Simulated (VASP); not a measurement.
The input files of a VASP run:

### INCAR
```
SYSTEM = Dy
PREC = Accurate
ENCUT = 400
EDIFF = 1E-6
NELM = 100
ALGO = Normal
LREAL = .FALSE.
LASPH = .TRUE.
ISMEAR = 1
SIGMA = 0.1
GGA = PE
LMAXMIX = 6
LWAVE = .FALSE.
LCHARG = .FALSE.
ISIF = 2
IBRION = 0
NSW = 3
TEBEG = 300
```

File KPOINTS:
```
Automatic mesh
0
Gamma
9 9 5
0 0 0
```

**POSCAR**
```
Dy
1
    1.8309000000    -3.1712120000     0.0000000000
    1.8309000000     3.1712120000     0.0000000000
    0.0000000000     0.0000000000     5.7630000000
Dy
2
Direct
  0.3333330000   0.6666670000   0.2500000000
  0.6666670000   0.3333330000   0.7500000000
```

POTCAR, in this order: Dy_3 (PBE.64 set). Program: vasp_std.

The run wrote:

standard output:
```
 POSCAR found type information on POSCAR Dy
 POSCAR found :  1 types and       2 ions
 Reading from existing POTCAR

 -----------------------------------------------------------------------------
|                                                                             |
|     EEEEEEE  RRRRRR   RRRRRR   OOOOOOO  RRRRRR      ###     ###     ###     |
|     E        R     R  R     R  O     O  R     R     ###     ###     ###     |
|     E        R     R  R     R  O     O  R     R     ###     ###     ###     |
|     EEEEE    RRRRRR   RRRRRR   O     O  RRRRRR       #       #       #      |
|     E        R   R    R   R    O     O  R   R                               |
|     E        R    R   R    R   O     O  R    R      ###     ###     ###     |
|     EEEEEEE  R     R  R     R  OOOOOOO  R     R     ###     ###     ###     |
|                                                                             |
|     Fatal error! IBRION=0, but no entry for POTIM on file INCAR. MUST       |
|     be specified!                                                           |
|                                                                             |
|       ---->  I REFUSE TO CONTINUE WITH THIS SICK JOB ... BYE!!! <----       |
|                                                                             |
 -----------------------------------------------------------------------------
```

Task: Read input and log: which fault does this run have?
A) molecular dynamics (IBRION = 0) was asked for without POTIM
B) one atom is typed twice, on or next to the same site
C) LSORBIT needs the non-collinear program vasp_ncl
D) a line-mode KPOINTS file was used for a self-consistent run

Result: A, molecular dynamics (IBRION = 0) was asked for without POTIM. VASP stops with an error: Fatal error! IBRION=0, but no entry for POTIM on file INCAR. MUST be specified! ----> I REFUSE TO CONTINUE WITH THIS SICK JOB ... BYE!!! <----

To mend it, set POTIM to the time step in fs (1 to 2 fs suits most solids). The plain static run on this cell (PBE GGA, plane waves, VASP's PBE PAW potentials (set 64)) converges, and its OSZICAR ends with
```
   1 F= -.90474044E+01 E0= -.90478167E+01  d E =0.123706E-02
```

The crystal is Dy metal in the hcp structure. The cell was not relaxed at this level. The 4f electrons are frozen in the core of the lanthanide potential, so the 4f levels and their magnetism are missing.
